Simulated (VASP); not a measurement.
# LaP (Fm-3m) in VASP: notebook

LaP is run at these levels: r2SCAN; tasks: single point.

All numbers are computed with VASP 6.6.1; they aren't measurements. Logs are shortened: lines on timing, memory, paths and dates and some standing lists are left out, and cuts for length are marked.

## Step 1: The cell of the first run

Symmetry: Fm-3m, No. 225, cubic system. Conventional cell: a = 5.707 Å, b = 5.707 Å, c = 5.707 Å, α = 90.00°, β = 90.00°, γ = 90.00°. Within 3.8 Å of La (site symmetry m-3m) lie 6 P at 2.85 Å. P (site symmetry m-3m) has 6 La at 2.85 Å within 3.8 Å.

## Step 2: Single point, r2SCAN

File POSCAR:

```
LaP
1.0
    0.0000000000      2.8535368280      2.8535368280
    2.8535368280      0.0000000000      2.8535368280
    2.8535368280      2.8535368280      0.0000000000
La P
1 1
Direct
    0.0000000000      0.0000000000      0.0000000000
    0.5000000000      0.5000000000      0.5000000000
```

File INCAR.step1:

```
  PREC = Accurate
  ENCUT = 520
  ISMEAR = -1
  SIGMA = 0.05
  LREAL = F
  LASPH = T
  NELM = 80
  NBANDS = 15
  GGA = PE
  ALGO = Normal
  EDIFF = 1E-4
  LWAVE = T
  LCHARG = F
```

File INCAR.step2:

```
  PREC = Accurate
  ENCUT = 520
  EDIFF = 1E-6
  ISMEAR = -1
  SIGMA = 0.05
  LREAL = F
  LASPH = T
  NELM = 80
  ALGO = Normal
  ISIF = 2
  LWAVE = F
  LCHARG = F
  METAGGA = R2SCAN
  LMIXTAU = T
  NBANDS = 15
  ISTART = 1
```

File KPOINTS:

```
Automatic mesh
0
Gamma
  6 6 6
```

Potentials or basis: VASP PAW PBE potentials, release 64 (La, P).

Launch:

```sh
$ cat potpaw_PBE.64/La/POTCAR potpaw_PBE.64/P/POTCAR > POTCAR
$ cp INCAR.step1 INCAR
$ mpirun -np 1 vasp_std > vasp.out
$ cp INCAR.step2 INCAR
$ mpirun -np 1 vasp_std > vasp.out
```

OUTCAR:

```text
PREC = Accurate
   ENCUT = 520
   EDIFF = 1E-6
   ISMEAR = -1
   LREAL = F
   LASPH = T
   NELM = 80
   ISIF = 2
   METAGGA = R2SCAN
   ISTART = 1

 ion  position               nearest neighbor table
   1  0.000  0.000  0.000-   2 2.85   2 2.85   2 2.85   2 2.85   2 2.85   2 2.85
   2  0.500  0.500  0.500-   1 2.85   1 2.85   1 2.85   1 2.85   1 2.85   1 2.85

  LATTYP: Found a face centered cubic cell.
 ALAT       =     5.7070736560

  Lattice vectors:

 A1 = (   0.0000000000,   2.8535368280,   2.8535368280)
 A2 = (   2.8535368280,   0.0000000000,   2.8535368280)
 A3 = (   2.8535368280,   2.8535368280,   0.0000000000)

Analysis of symmetry for initial positions (statically):
=====================================================================
 Subroutine PRICEL returns:
 Original cell was already a primitive cell.

 Routine SETGRP: Setting up the symmetry group for a
 face centered cubic supercell.

 Subroutine GETGRP returns: Found 48 space group operations
 (whereof 48 operations were pure point group operations)
 out of a pool of 48 trial point group operations.

The static configuration has the point symmetry O_h .

Analysis of symmetry for dynamics (positions and initial velocities):
=====================================================================
 Subroutine PRICEL returns:
 Original cell was already a primitive cell.

 Routine SETGRP: Setting up the symmetry group for a
 face centered cubic supercell.

 Subroutine GETGRP returns: Found 48 space group operations
 (whereof 48 operations were pure point group operations)
 out of a pool of 48 trial point group operations.

The dynamic configuration has the point symmetry O_h .

 Subroutine INISYM returns: Found 48 space group operations
 (whereof 48 operations are pure point group operations),
 and found     1 'primitive' translations

----------------------------------------------------------------------------------------

                                     Primitive cell

  volume of cell :      46.4708

  direct lattice vectors                    reciprocal lattice vectors
     0.000000000  2.853536828  2.853536828    -0.175221148  0.175221148  0.175221148
     2.853536828  0.000000000  2.853536828     0.175221148 -0.175221148  0.175221148
     2.853536828  2.853536828  0.000000000     0.175221148  0.175221148 -0.175221148

  length of vectors
     4.035510483  4.035510483  4.035510483     0.303491932  0.303491932  0.303491932

  position of ions in fractional coordinates (direct lattice)
     0.000000000  0.000000000  0.000000000
     0.500000000  0.500000000  0.500000000

  ion indices of the primitive-cell ions
   primitive index   ion index
                 1           1
                 2           2

----------------------------------------------------------------------------------------

 KPOINTS: Automatic mesh

Automatic generation of k-mesh.
 Grid dimensions read from file:
 generate k-points for:    6    6    6

 Generating k-lattice:

  Cartesian coordinates                     Fractional coordinates (reciprocal lattice)
    -0.029203525  0.029203525  0.029203525     0.166666667  0.000000000  0.000000000
     0.029203525 -0.029203525  0.029203525     0.000000000  0.166666667  0.000000000
     0.029203525  0.029203525 -0.029203525     0.000000000  0.000000000  0.166666667

  Length of vectors
     0.050581989  0.050581989  0.050581989

  Shift w.r.t. Gamma in fractional coordinates (k-lattice)
     0.000000000  0.000000000  0.000000000

 Subroutine IBZKPT returns following result:
 ===========================================

 Found     16 irreducible k-points:

 Following reciprocal coordinates:
            Coordinates               Weight
  0.000000  0.000000  0.000000      1.000000
  0.166667  0.000000  0.000000      8.000000
  0.333333  0.000000  0.000000      8.000000
  0.500000  0.000000  0.000000      4.000000
  0.166667  0.166667  0.000000      6.000000
  0.333333  0.166667  0.000000     24.000000
[... 8 lines left out ...]
 -0.333333  0.333333  0.166667     24.000000
 -0.333333  0.500000  0.166667     12.000000
   k-points           NKPTS =     16   k-points in BZ     NKDIM =     16   number of bands    NBANDS=     15
   number of dos      NEDOS =    301   number of ions     NIONS =      2
   total plane-waves  NPLWV =  27000
   dimension x,y,z NGX =    30 NGY =   30 NGZ =   30
   dimension x,y,z NGXF=    60 NGYF=   60 NGZF=   60
   ions per type =               1   1
   NGX,Y,Z   is equivalent  to a cutoff of  12.36, 12.36, 12.36 a.u.
   NGXF,Y,Z  is equivalent  to a cutoff of  24.72, 24.72, 24.72 a.u.
 SYSTEM =  unknown system
   PREC   = accura    normal or accurate (medium, high low for compatibility)
   ISTART =      1    job   : 0-new  1-cont  2-samecut
   ICHARG =      0    charge: 1-file 2-atom 10-const
   ISPIN  =      1    spin polarized calculation?
   LNONCOLLINEAR =      F non collinear calculations
   LSORBIT =      F    spin-orbit coupling
   LASPH  =      T    aspherical Exc in radial PAW
   ENCUT  =  520.0 eV  38.22 Ry    6.18 a.u.   7.50  7.50  7.50*2*pi/ulx,y,z
   NELM   =     80;   NELMIN=  2; NELMDL=  0     # of ELM steps
   EDIFF  = 0.1E-05   stopping-criterion for ELM
   LREAL  =      F    real-space projection
   EDIFFG = 0.1E-04   stopping-criterion for IOM
   NSW    =      0    number of steps for IOM
   IBRION =     -1    ionic relax: 0-MD 1-quasi-New 2-CG
   NFREE  =      0    steps in history (QN), initial steepest desc. (CG)
   ISIF   =      2    stress and relaxation
   ISYM   =      2    0-nonsym 1-usesym 2-fastsym
   POTIM  = 0.5000    time-step for ionic-motion
   TEBEG  =    0.0;   TEEND  =   0.0 temperature during run
   PSTRESS=    0.0 pullay stress
   NELECT =      16.0000    total number of electrons
   NUPDOWN=      -1.0000    fix difference up-down
   EMIN   =  10.00;   EMAX   =-10.00  energy-range for DOS
   EFERMI =   0.00;   METHOD = LEGACY
   ISMEAR =    -1;   SIGMA  =   0.05  broadening in eV -4-tet -1-fermi 0-gaus
   EFERMI_NEDOS =   21; number of points for ismear=-14 and -15
   IALGO  =     38    algorithm
   IMIX   =      4    mixing-type and parameters
     AMIX     =   0.40;   BMIX     =  1.00
     AMIX_MAG =   1.60;   BMIX_MAG =  1.00
  volume/ion in A,a.u.               =      23.24       156.80
  Fermi-wavevector in a.u.,A,eV,Ry     =   1.147417  2.168304 17.912970  1.316566
  Thomas-Fermi vector in A             =   2.284097
   LORBIT       =      0    0 simple, 1 ext, 2 COOP (PROOUT), +10 PAW based schemes
   METAGGA = R2SCAN    functional components
   LHFCALC =     F    Hartree Fock is set to
   AEXX    =    0.0000 exact exchange contribution
   IVDW    =     0    specifies the selected vdW correction
   LEPSILON=     F    determine dielectric tensor
   LRPA    =     F    only Hartree local field effects (RPA)
 non-spin polarized calculation
  energy-cutoff  :      520.00
  volume of cell :       46.47
 maximum number of plane-waves:      1272
   NGX = 15   NGY = 15   NGZ = 15

 number of electron      15.9999999 magnetization

 Free energy of the ion-electron system (eV)
  ---------------------------------------------------
  ext. energy  EPLUGINS =         0.00000000
  ---------------------------------------------------
  free energy    TOTEN  =       -41.87021007 eV

  energy without entropy =      -41.86470040  energy(sigma->0) =      -41.86745523

 E-fermi :   8.1005     XC(G=0): -10.9632

 val. band max:        7.9118563845   @ k =   0.3333   0.3333   0.0000
 cond. band min:       8.1066531444   @ k =   0.5000   0.5000   0.0000
 fundamental gap:      0.1947967599
 Fermi energy:         8.1004555317

 k-point     1 :       0.0000    0.0000    0.0000
  band No.  band energies     occupation
      1     -24.2106      2.00000
      2      -7.2686      2.00000
      3      -7.2686      2.00000
      4      -7.2686      2.00000
      5      -1.8702      2.00000
      6       8.1372      0.64784
      7       8.1372      0.64783
      8       8.1372      0.64783
      9      10.0205      0.00000
     10      10.0205      0.00000
     11      10.0205      0.00000
     12      11.0391      0.00000
     13      11.0391      0.00000
     14      11.6809      0.00000
     15      12.6320      0.00000

 k-point     2 :       0.1667    0.0000    0.0000
  band No.  band energies     occupation
      1     -24.1821      2.00000
      2      -7.6624      2.00000
      3      -7.2888      2.00000
      4      -7.2888      2.00000
      5      -1.2932      2.00000
      6       6.9773      2.00000
      7       7.2620      2.00000
      8       7.2620      2.00000
      9      10.1693      0.00000
     10      10.4996      0.00000
     11      10.4996      0.00000
     12      11.8383      0.00000
     13      11.8383      0.00000
     14      12.1068      0.00000
     15      12.6374      0.00000

 k-point     3 :       0.3333    0.0000    0.0000
  band No.  band energies     occupation
      1     -24.1242      2.00000
      2      -8.3096      2.00000
      3      -7.3286      2.00000
      4      -7.3286      2.00000
      5      -0.1879      2.00000
      6       5.3166      2.00000
      7       6.2460      2.00000
      8       6.2460      2.00000
      9      10.7531      0.00000
     10      11.4822      0.00000
     11      11.4822      0.00000
     12      12.3038      0.00000
     13      12.3038      0.00000
     14      12.4685      0.00000
     15      12.6481      0.00000
[... 199 lines left out ...]
 k-point    15 :      -0.3333    0.3333    0.1667
  band No.  band energies     occupation
      1     -24.0682      2.00000
      2      -8.2022      2.00000
      3      -7.7809      2.00000
      4      -7.5525      2.00000
      5      -0.6240      2.00000
      6       5.6849      2.00000
      7       6.7767      2.00000
      8       6.9583      2.00000
      9      10.8766      0.00000
     10      11.0280      0.00000
     11      12.1528      0.00000
     12      12.2541      0.00000
     13      12.3410      0.00000
     14      12.5161      0.00000
     15      12.5542      0.00000

 k-point    16 :      -0.3333    0.5000    0.1667
  band No.  band energies     occupation
      1     -24.0596      2.00000
      2      -8.0485      2.00000
      3      -7.7749      2.00000
      4      -7.7425      2.00000
      5      -1.1080      2.00000
      6       6.4677      2.00000
      7       7.2046      2.00000
      8       7.3320      2.00000
      9       9.7121      0.00000
     10      11.6911      0.00000
     11      12.2484      0.00000
     12      12.3173      0.00000
     13      12.3239      0.00000
     14      12.5041      0.00000
     15      12.5240      0.00000

------------------------ aborting loop because EDIFF is reached ----------------------------------------

  FORCE on cell =-STRESS in cart. coord.  units (eV):
  Direction    XX          YY          ZZ          XY          YZ          ZX
  --------------------------------------------------------------------------------------
  -------------------------------------------------------------------------------------
  Total        5.7004991      5.7004991      5.7004991      0.0000000      0.0000000      0.0000000
  in kB      196.5364132    196.5364132    196.5364132      0.0000000      0.0000000      0.0000000
  external PRESSURE =     196.5364132 kB  Pullay stress =       0.0000000 kB

 VOLUME and BASIS-vectors are now :
 -----------------------------------------------------------------------------
  energy-cutoff  :      520.00
  volume of cell :       46.47
      direct lattice vectors                 reciprocal lattice vectors
     0.000000000  2.853536828  2.853536828    -0.175221148  0.175221148  0.175221148
     2.853536828  0.000000000  2.853536828     0.175221148 -0.175221148  0.175221148
     2.853536828  2.853536828  0.000000000     0.175221148  0.175221148 -0.175221148

 POSITION                                       TOTAL-FORCE (eV/Angst)
 -----------------------------------------------------------------------------------
      0.00000      0.00000      0.00000         0.000000      0.000000      0.000000
      2.85354      2.85354      2.85354        -0.000000     -0.000000     -0.000000
 -----------------------------------------------------------------------------------
    total drift:                               -0.000000     -0.000000      0.000000

  FREE ENERGIE OF THE ION-ELECTRON SYSTEM (eV)
  ---------------------------------------------------
  free  energy   TOTEN  =       -41.8702100712 eV

  energy  without entropy=      -41.8647003951  energy(sigma->0) =      -41.86745523
```

Run time: 3 min. Hardware: 1 thread of Intel Xeon 8259CL, shared host; peak memory 0.15 GiB.

What came out:

```
Free energy            : -41.8702 eV
Pressure               : 19.7 GPa
Band gap on the k mesh : zero (bands 8 and 9 overlap by 0.03 eV)
```

Levels at points of the mesh, in eV from the Fermi level:
```
           k point  band 4  band 5  band 6  band 7  band 8  band 9  band 10  band 11  band 12  band 13
(0.00, 0.00, 0.00)  -15.37   -9.97    0.04    0.04    0.04    1.92     1.92     1.92     2.94     2.94
(0.50, 0.00, 0.00)  -15.45   -7.69   -3.56   -2.23   -2.23    3.28     3.80     3.80     4.28     4.28
(0.50, 0.50, 0.00)  -15.73   -9.74   -0.56   -0.37    0.01    0.01     4.09     4.13     4.26     4.26
```

Caveat: the cell stands under pressure; semilocal functionals underestimate gaps, and a narrow one can read as zero; the PAW data sets were made with another functional, which shifts forces and pressure a little; spin-orbit coupling is left out, which moves the levels of the heavy elements.

## Step 3: Single point, r2SCAN

This run uses another cell than the first one, of 25.15 Å³/atom.

File POSCAR:

```
LaP
1.0
    0.0000000000      2.9299130346      2.9299130346
    2.9299130346      0.0000000000      2.9299130346
    2.9299130346      2.9299130346      0.0000000000
La P
1 1
Direct
    0.0000000000      0.0000000000      0.0000000000
    0.5000000000      0.5000000000      0.5000000000
```

File INCAR.step1:

```
ALGO = Normal
EDIFF = 1E-4
ENCUT = 520
GGA = PE
ISMEAR = -1
LASPH = T
LCHARG = F
LREAL = F
LWAVE = T
NBANDS = 15
NELM = 100
PREC = Accurate
SIGMA = 0.05
```

File INCAR.step2:

```
ALGO = Normal
EDIFF = 1E-6
ENCUT = 520
ISIF = 2
ISMEAR = -1
ISTART = 1
LASPH = T
LCHARG = T
LELF = T
LMIXTAU = T
LREAL = F
LVHAR = T
LWAVE = F
METAGGA = R2SCAN
NBANDS = 15
NELM = 100
PREC = Accurate
SIGMA = 0.05
```

File KPOINTS:

```
k-points
0
Gamma
  6 6 6
```

Potentials or basis: VASP PAW PBE potentials, release 64 (La, P).

Launch:

```sh
$ cat potpaw_PBE.64/La/POTCAR potpaw_PBE.64/P/POTCAR > POTCAR
$ cp INCAR.step1 INCAR
$ mpirun -np 1 vasp_std > vasp.out
$ cp INCAR.step2 INCAR
$ mpirun -np 1 vasp_std > vasp.out
```

Wall time 2.9 min (1 thread of Intel Xeon 8259CL, shared host); peak memory 0.17 GiB.

Results (log left out):

```
Free energy            : -42.2171 eV
Pressure               : 9.7 GPa
Band gap on the k mesh : zero (bands 8 and 9 overlap by 0.15 eV)
```

Levels at points of the mesh, in eV from the Fermi level:
```
           k point  band 5  band 6  band 7  band 8  band 9  band 10  band 11  band 12
(0.00, 0.00, 0.00)   -9.81    0.04    0.04    0.04    1.97     1.97     1.97     2.89
(0.50, 0.00, 0.00)   -7.92   -3.35   -2.02   -2.02    3.10     3.53     3.53     3.92
(0.50, 0.50, 0.00)   -9.49   -0.82   -0.13   -0.11   -0.11     3.76     3.79     3.90
```

Caveat: the cell stands under pressure; semilocal functionals underestimate gaps, and a narrow one can read as zero; the PAW data sets were made with another functional, which shifts forces and pressure a little; spin-orbit coupling is left out, which moves the levels of the heavy elements.

(Part 1 of 2 ends here.)

The gap in the log of VASP goes by the Fermi energy; the results here count the filled bands.